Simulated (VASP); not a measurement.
# The (0 0 1) face of WS2: relaxation and electronic structure

Aim: model the (0 0 1) face of WS2 by a slab and find how far its highest filled level lies below the vacuum. The start is a cell from a database of measured crystal structures.

Program: VASP 6.6.1. Level of theory: PBEsol, no spin polarisation; plane waves and PAW (W, S), in the first sound run; inputs show where later runs differ. Results are calculated unless marked as measured.

**1. The structure**

Symmetry: R3m, No. 160, trigonal system. The conventional cell has a = 3.158 Å, b = 3.158 Å, c = 18.490 Å, α = 90.00°, β = 90.00°, γ = 120.00°. W has 6 S at 2.39 to 2.42 Å nearest. Nearest to S lie 3 W at 2.42 Å. Nearest to S lie 3 W at 2.39 Å. Farther neighbours and most contacts between anions are not listed.

**2. The bulk reference**

The surface energy counts from the bulk crystal, run with the slab's cutoff and functional on a dense mesh.

The input, INCAR:

```
SYSTEM = WS2
PREC = Normal
ENCUT = 300
EDIFF = 1E-05
NELM = 120
ISMEAR = 0
SIGMA = 0.05
LREAL = .FALSE.
ALGO = Fast
GGA = PS
NBANDS = 15
LORBIT = 11
LWAVE = .FALSE.
LCHARG = .FALSE.
KPAR = 2
```

The input, POSCAR:

```
WS2
1.0
    1.5790000000      0.9116360751      6.1633333333
   -1.5790000000      0.9116360751      6.1633333333
    0.0000000000     -1.8232721501      6.1633333333
W S
1 2
Direct
    0.0000000000      0.0000000000      0.0000000000
    0.5810000000      0.5810000000      0.5810000000
    0.7503000000      0.7503000000      0.7503000000
```

The input, KPOINTS:

```
Automatic mesh
0
Gamma
15 15 15
0 0 0
```

The projector-augmented-wave data sets are W and S (PBE family, release 64).

Launch:

```sh
> mpirun -np 2 vasp_std
```

Output:

```text
[banner, memory and clock lines left out]
running    2 mpi-ranks, on    1 nodes
 distrk:  each k-point on    1 cores,    2 groups
 distr:  one band on    1 cores,    1 groups

 POSCAR found type information on POSCAR W S
 POSCAR found :  2 types and       3 ions
|                                                                             |
|               ----> ADVICE to this user running VASP <----                  |
|                                                                             |
|     You enforced a specific xc type in the INCAR file but a different       |
|     [... a line on the potential file left out ...]
|     I HOPE YOU KNOW WHAT YOU ARE DOING!                                     |
|                                                                             |

 LDA part: xc-table for (Slater+PW92), standard interpolation
 POSCAR, INCAR and KPOINTS ok, starting setup
 FFT: planning ... GRIDC
 FFT: planning ... GRID_SOFT
 FFT: planning ... GRID
 WAVECAR not read
 entering main loop
       N       E                     dE             d eps       ncg     rms          rms(c)
DAV:   1     0.410274688194E+02    0.41027E+02   -0.59080E+03 11376   0.663E+02
DAV:   2    -0.238307520625E+02   -0.64858E+02   -0.61229E+02 13957   0.170E+02
DAV:   3    -0.266173572913E+02   -0.27866E+01   -0.27730E+01 13232   0.371E+01
DAV:   4    -0.266469011501E+02   -0.29544E-01   -0.29535E-01 13806   0.412E+00
DAV:   5    -0.266474546574E+02   -0.55351E-03   -0.55348E-03 13841   0.534E-01    0.307E+01
RMM:   6    -0.254811377020E+02    0.11663E+01   -0.23708E+00 10642   0.819E+00    0.129E+01
RMM:   7    -0.253045946852E+02    0.17654E+00   -0.75348E-01 10724   0.529E+00    0.748E+00
RMM:   8    -0.253061281890E+02   -0.15335E-02   -0.32384E-01 11991   0.341E+00    0.123E+00
RMM:   9    -0.252967722555E+02    0.93559E-02   -0.48272E-02 11411   0.200E+00    0.165E+00
RMM:  10    -0.252972999497E+02   -0.52769E-03   -0.10404E-02 12329   0.590E-01    0.111E+00
RMM:  11    -0.252974978267E+02   -0.19788E-03   -0.17798E-03 12586   0.288E-01    0.585E-01
RMM:  12    -0.252974796324E+02    0.18194E-04   -0.56487E-04 12541   0.126E-01    0.331E-01
RMM:  13    -0.252974560434E+02    0.23589E-04   -0.12978E-04 12265   0.776E-02    0.243E-01
RMM:  14    -0.252974512224E+02    0.48210E-05   -0.66434E-05 11126   0.451E-02
   1 F= -.25297451E+02 E0= -.25297451E+02  d E =-.929355E-13
```

It took 2.8 min on 2 MPI ranks of AMD EPYC 7R43, shared host; peak memory 0.41 GiB.

The logs omit lines about the potential files and the build; timing stands in the text.

Parts of OUTCAR (step 2):

```text
ion  position               nearest neighbor table
   1  0.000  0.000  0.000-   3 2.39   3 2.39   3 2.39   2 2.42   2 2.42   2 2.42
   2  0.581  0.581  0.581-   1 2.42   1 2.42   1 2.42
   3  0.750  0.750  0.750-   1 2.39   1 2.39   1 2.39

  LATTYP: Found a trigonal (rhomboedric) cell.
 ALAT       =     6.4273633094
 COS(alpha) =     0.8792940837

 Subroutine GETGRP returns: Found  6 space group operations
 (whereof  6 operations were pure point group operations)

The static configuration has the point symmetry C_3v.

 Found    344 irreducible k-points:

   k-points           NKPTS =    344   k-points in BZ     NKDIM =    344   number of bands    NBANDS=     15

   dimension x,y,z NGX =    28 NGY =   28 NGZ =   28
   dimension x,y,z NGXF=    56 NGYF=   56 NGZF=   56

   ENCUT  =  300.0 eV  22.05 Ry    4.70 a.u.   9.08  9.08  9.08*2*pi/ulx,y,z

   NELECT =      18.0000    total number of electrons

 k-points in reciprocal lattice and weights: Automatic mesh
   0.00000000  0.00000000  0.00000000       0.000
   0.06666667  0.00000000  0.00000000       0.002
   0.13333333  0.00000000  0.00000000       0.002
   0.20000000  0.00000000  0.00000000       0.002
   0.26666667  0.00000000  0.00000000       0.002
   0.33333333  0.00000000  0.00000000       0.002
   0.40000000  0.00000000  0.00000000       0.002
   0.46666667  0.00000000 -0.00000000       0.002
   0.06666667  0.06666667  0.00000000       0.002
[...]
0.46666667  0.46666667  0.46666667       0.001
  -0.46666667  0.46666667  0.46666667       0.002

 average (electrostatic) potential at core
       1 -39.6730       2 -85.7945       3 -85.8087

 E-fermi :   6.5197

 k-point     1 :       0.0000    0.0000    0.0000
  band No.  band energies     occupation
    ...
      5       2.7719      2.00000
      6       4.0356      2.00000
      7       4.0356      2.00000
      8       4.7679      2.00000
      9       5.0860      2.00000
     10       8.5090      0.00000
     11       8.5090      0.00000
     12       8.8673      0.00000
     13       8.8673      0.00000
     14      11.0355      0.00000
    ...

 k-point     2 :       0.0667    0.0000    0.0000
  band No.  band energies     occupation
    ...
      5       2.8473      2.00000
      6       3.7146      2.00000
      7       3.9119      2.00000
      8       4.8480      2.00000
      9       5.1520      2.00000
     10       8.4307      0.00000
     11       8.6143      0.00000
     12       8.6483      0.00000
     13       8.8352      0.00000
     14      11.4013      0.00000
    ...

 k-point     3 :       0.1333    0.0000    0.0000
  band No.  band energies     occupation
    ...
      5       3.0600      2.00000
      6       3.1121      2.00000
      7       3.6051      2.00000
      8       4.8334      2.00000
      9       5.1665      2.00000
     10       8.0400      0.00000
     11       8.5819      0.00000
     12       8.5831      0.00000
     13       9.0483      0.00000
     14      12.2343      0.00000
    ...

  Total       -0.6594160     -0.6594160     -0.2657011     -0.0000000     -0.0000000      0.0000000
  in kB      -19.8472135    -19.8472135     -7.9971172     -0.0000000     -0.0000000      0.0000000
  external PRESSURE =     -15.8971814 kB  Pullay stress =       0.0000000 kB

  energy-cutoff  :      300.00
  volume of cell :       53.23
      direct lattice vectors                 reciprocal lattice vectors
     1.579000000  0.911636075  6.163333333     0.316656111  0.182821491  0.054083288
    -1.579000000  0.911636075  6.163333333    -0.316656111  0.182821491  0.054083288
     0.000000000 -1.823272150  6.163333333     0.000000000 -0.365642982  0.054083288

 POSITION                                       TOTAL-FORCE (eV/Angst)
 -----------------------------------------------------------------------------------
      0.00000      0.00000      0.00000         0.000000     -0.000000     -0.603848
      0.00000      0.00000     10.74269         0.000000      0.000000      0.386868
      0.00000      0.00000     13.87305         0.000000      0.000000      0.216980
 -----------------------------------------------------------------------------------
    total drift:                               -0.000000      0.000000      0.000522

  FREE ENERGIE OF THE ION-ELECTRON SYSTEM (eV)
  ---------------------------------------------------
  free  energy   TOTEN  =       -25.2974512224 eV

  energy  without entropy=      -25.2974512224  energy(sigma->0) =      -25.29745122

 total charge
# of ion       s       p       d       tot
------------------------------------------
    1        0.566   0.721   4.366   5.652
    2        1.355   2.338   0.000   3.693
    3        1.353   2.355   0.000   3.709
--------------------------------------------------
tot          3.274   5.414   4.366  13.054

[... 3 further parts left out ...]
```

This run has no spin polarisation, so a moment on W, if there is one, isn't seen. The gap is read on the k-mesh alone, so it is an upper bound where the band edges lie off the mesh. LASPH is off, so gradient terms of the non-spherical density inside the spheres are left out; for open d or f shells this can shift gaps and moments. The PAW data sets were made with PBE, which is usual practice but a small mismatch for other functionals. The data set W keeps the semicore shell frozen, which is cheaper and a little less accurate.

This step gave:

| Item | Value |
| --- | --- |
| electronic cycles | 14 |
| electrons | 18 |
| free energy (TOTEN) | -25.30 eV |
| Fermi energy | 6.520 eV |
| labelled metallic, from the levels on this mesh | no |
| gap on the k-mesh | 1.039 eV |
| least direct gap on the k-mesh | 1.886 eV |

Force by atom:

| atom | x (eV/Å) | y (eV/Å) | z (eV/Å) | size |
| --- | --- | --- | --- | --- |
| W1 | 0.000 | 0.000 | -0.604 | 0.604 |
| S2 | 0.000 | 0.000 | 0.387 | 0.387 |
| S3 | 0.000 | 0.000 | 0.217 | 0.217 |

The bulk cell was not relaxed and keeps forces of up to 0.60 eV/Å. A relaxed slab gains this strain too, so surface energies counted from it come out too low.

Energy at zero smearing: -25.29745 eV.

[end of part 1 of 4]

[Lines on the potential files, build, host, timing and source positions are cut from VASP's logs without a mark.]

[Logs are printed without paths, hosts, clocks, repeated set-up lines and the standing remarks that a program may print on its own settings, such as how far it seeks lower states.]

[Hosts, paths, dates, database ids (printed as entryN), source tags and the programs' standing remarks are cut or masked in the printed files.]

[In band tables of VASP the shares of atoms and orbitals are scaled to a sum of 1 inside the atoms' spheres.]

[Runs that stopped without an error message from VASP are left out.]
